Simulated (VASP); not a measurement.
Given:

```
TiO2
1.0
    2.94305     0.00000     0.00000
    0.00000     6.49731     0.00000
    0.00000     0.00000    24.76000
O Ti
12 6
Direct
  0.00000   0.50000   0.31762
  0.00000   0.00000   0.44883
  0.50000   0.80500   0.36879
  0.50000   0.19500   0.36879
  0.00000   0.50000   0.41996
  0.00000   0.50000   0.58004
  0.50000   0.30500   0.50000
  0.50000   0.69500   0.50000
  0.00000   0.00000   0.55117
  0.50000   0.80500   0.63121
  0.50000   0.19500   0.63121
  0.00000   0.50000   0.68238
  0.00000   0.00000   0.36879
  0.50000   0.50000   0.36879
  0.00000   0.50000   0.50000
  0.50000   0.00000   0.50000
  0.00000   0.00000   0.63121
  0.50000   0.50000   0.63121
```

Level of theory: PBEsol GGA, VASP's PBE PAW potentials (set 64) (plane waves; VASP 6.6.1). Settings: PREC = Normal, LREAL = Auto, EDIFF = 1E-5, 450 eV cut-off, 7×3×1 Γ-centred mesh, Gaussian smearing of 0.050 eV, potentials O Ti_sv.

At this cut-off the stress carries a Pulay error, which pulls relaxed volumes low.

Q: The ions are relaxed. Which structure does the run end with?

A: 
```
TiO2
1.0
    2.94305     0.00000     0.00000
    0.00000     6.49731     0.00000
    0.00000     0.00000    24.76000
O Ti
12 6
Direct
  0.00000   0.50000   0.31980
  0.00000   0.00000   0.44806
  0.50000   0.81399   0.36176
  0.50000   0.18601   0.36176
  0.00000   0.50000   0.42215
  0.00000   0.50000   0.57785
  0.50000   0.29527   0.50000
  0.50000   0.70473   0.50000
  0.00000   0.00000   0.55194
  0.50000   0.81399   0.63824
  0.50000   0.18601   0.63824
  0.00000   0.50000   0.68020
  0.00000   0.00000   0.37381
  0.50000   0.50000   0.36353
  0.00000   0.50000   0.50000
  0.50000   0.00000   0.50000
  0.00000   0.00000   0.62619
  0.50000   0.50000   0.63647
```

Q: How much energy does the relaxation gain?

A: The energy (σ→0) changes by -89.7 meV/atom, in 20 ionic steps.

| step | E(σ→0) (eV) | max force (eV/Å) | pressure (GPa) | volume (Å³) |
|---|---|---|---|---|
| 1 | -164.6845 | 3.435 | -2.00 | 473.46 |
| 2 | -165.6905 | 2.736 | 0.84 | 473.46 |
| 3 | -165.9391 | 1.400 | -0.40 | 473.46 |
| 4 | -166.1824 | 1.261 | -0.14 | 473.46 |
| 5 | -166.1881 | 1.152 | -0.18 | 473.46 |
| 6 | -166.2009 | 1.335 | -0.40 | 473.46 |
| 7 | -166.2374 | 0.384 | -0.34 | 473.46 |
| 8 | -166.2575 | 0.198 | -0.37 | 473.46 |
| 9 | -166.2601 | 0.265 | -0.38 | 473.46 |
| 10 | -166.2767 | 0.196 | -0.45 | 473.46 |
| 11 | -166.2836 | 0.319 | -0.54 | 473.46 |
| 12 | -166.2923 | 0.186 | -0.70 | 473.46 |
| 13 | -166.2932 | 0.206 | -0.76 | 473.46 |
| 14 | -166.2970 | 0.077 | -0.90 | 473.46 |
| 15 | -166.2970 | 0.075 | -0.90 | 473.46 |
| 16 | -166.2978 | 0.054 | -0.95 | 473.46 |
| 17 | -166.2979 | 0.080 | -0.97 | 473.46 |
| 18 | -166.2984 | 0.033 | -0.99 | 473.46 |
| 19 | -166.2985 | 0.048 | -1.00 | 473.46 |
| 20 | -166.2988 | 0.017 | -1.02 | 473.46 |

The cell is a thin slab with vacuum, built from TiO2 (rutile): (110) face.
